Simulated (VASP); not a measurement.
Computed with PBE GGA, VASP's PBE PAW potentials (set 64) (plane waves; VASP 6.6.1).

VASP input:

POSCAR:
```
B31N31O
1
    7.2488848260     0.0000000000     0.0000000000
    0.0000000000     7.2488848260     0.0000000000
   -0.0000000000    -0.0000000000     7.2488848260
B N O
31 31 1
Direct
  0.5051650000   0.0064810000   0.0051060000
  0.7490380000   0.2486490000   0.0003140000
  0.7536090000   0.0029370000   0.2516550000
  0.0000000000   0.0000000000   0.0000000000
  0.2440660000   0.2461930000  -0.0014710000
  0.4934820000   0.4979490000  -0.0016460000
  0.7500000000   0.7500000000   0.0000000000
  0.2540880000  -0.0064730000   0.2493840000
  0.7517570000   0.4960620000   0.2451720000
  0.5060810000   0.0061320000   0.4982670000
  0.7495970000   0.2432070000   0.4940230000
  0.7500000000   0.0000000000   0.7500000000
  0.0000000000   0.5000000000   0.0000000000
  0.2500000000   0.7500000000   0.0000000000
  0.0000000000   0.2500000000   0.2500000000
  0.2536430000   0.5042410000   0.2472150000
  0.5000000000   0.7500000000   0.2500000000
  0.0000000000   0.0000000000   0.5000000000
  0.2500080000   0.2494790000   0.4930950000
  0.5014580000   0.4996120000   0.4980510000
  0.7500000000   0.7500000000   0.5000000000
  0.2500000000   0.0000000000   0.7500000000
  0.5000000000   0.2500000000   0.7500000000
  0.7500000000   0.5000000000   0.7500000000
  0.0000000000   0.7500000000   0.2500000000
  0.0000000000   0.5000000000   0.5000000000
  0.2500000000   0.7500000000   0.5000000000
  0.0000000000   0.2500000000   0.7500000000
  0.2500000000   0.5000000000   0.7500000000
  0.5000000000   0.7500000000   0.7500000000
  0.0000000000   0.7500000000   0.7500000000
  0.6254270000   0.1213030000   0.1182420000
  0.8747010000   0.3757660000   0.1256000000
  0.8739780000   0.1220830000   0.3815540000
  0.1316790000   0.1198530000   0.1225400000
  0.3804790000   0.3728630000   0.1317050000
  0.6286540000   0.6310690000   0.1225060000
  0.8750000000   0.8750000000   0.1250000000
  0.3790130000   0.1317580000   0.3761610000
  0.8750000000   0.6250000000   0.3750000000
  0.6263240000   0.1272400000   0.6251460000
  0.8750000000   0.3750000000   0.6250000000
  0.8750000000   0.1250000000   0.8750000000
  0.1250000000   0.6250000000   0.1250000000
  0.3750000000   0.8750000000   0.1250000000
  0.1205570000   0.3766560000   0.3758610000
  0.3699980000   0.6268730000   0.3681990000
  0.6250000000   0.8750000000   0.3750000000
  0.1250000000   0.1250000000   0.6250000000
  0.3817630000   0.3802230000   0.6210890000
  0.6250000000   0.6250000000   0.6250000000
  0.8750000000   0.8750000000   0.6250000000
  0.3750000000   0.1250000000   0.8750000000
  0.6250000000   0.3750000000   0.8750000000
  0.8750000000   0.6250000000   0.8750000000
  0.1250000000   0.8750000000   0.3750000000
  0.1250000000   0.6250000000   0.6250000000
  0.3750000000   0.8750000000   0.6250000000
  0.1250000000   0.3750000000   0.8750000000
  0.3750000000   0.6250000000   0.8750000000
  0.6250000000   0.8750000000   0.8750000000
  0.1250000000   0.8750000000   0.8750000000
  0.6186230000   0.3742590000   0.3706870000
```

File KPOINTS:
```
Regular mesh
0
Gamma
 1 1 1
```

**INCAR**
```
SYSTEM=B31N31O
ISMEAR=0   # Gaussian
ISYM=0
ISIF=2   # forces and stress, cell fixed
ISPIN=2   # spin-polarised
ALGO=Fast
NELM=100   # most electronic steps
LCHARG=.FALSE.
PREC=Normal
GGA=PE
NSW=70   # most ionic steps
NUPDOWN=2
ENCUT=400   # plane-wave cut-off (eV)
SIGMA=0.05   # width (eV)
LASPH=.TRUE.
NELMIN=4
EDIFF=1E-5   # SCF stop (eV)
MAGMOM=63*0.0317
EDIFFG=-0.03
LREAL=Auto   # projection in real space or not
LWAVE=.TRUE.
IBRION=2   # conjugate gradients
LORBIT=10
```

POTCAR, in this order: B N O (PBE.64 set). Program: vasp_gam.

At this cut-off the stress carries a Pulay error, which pulls relaxed volumes low. The supercell is sampled at Γ alone, which is coarse: total energies, pressure and levels can be off, energies of defects by several tenths of an eV.

Problem. Predict the energy per atom (σ→0) after the relaxation.

Solution. 
```json
{
 "energy per atom (σ→0)": "-8.605 eV/atom"
}
```

**OSZICAR**
```
...
RMM:   4    -0.542101161254E+03    0.11179E-05   -0.22379E-05   409   0.117E-02
  11 F= -.54210116E+03 E0= -.54210116E+03  d E =-.291692E-02  mag=     2.0000
       N       E                     dE             d eps       ncg     rms          rms(c)
DAV:   1    -0.542101649488E+03   -0.48712E-03   -0.13137E-01   720   0.103E+00    0.738E-02
RMM:   2    -0.542101789807E+03   -0.14032E-03   -0.21912E-03   640   0.131E-01    0.382E-02
RMM:   3    -0.542101789789E+03    0.17990E-07   -0.29371E-04   642   0.464E-02    0.214E-02
RMM:   4    -0.542101789041E+03    0.74751E-06   -0.67401E-05   559   0.194E-02
  12 F= -.54210179E+03 E0= -.54210179E+03  d E =-.627788E-03  mag=     2.0000
```

The cell is a supercell with a defect, built from BN (zinc blende): O_N-vac_B.
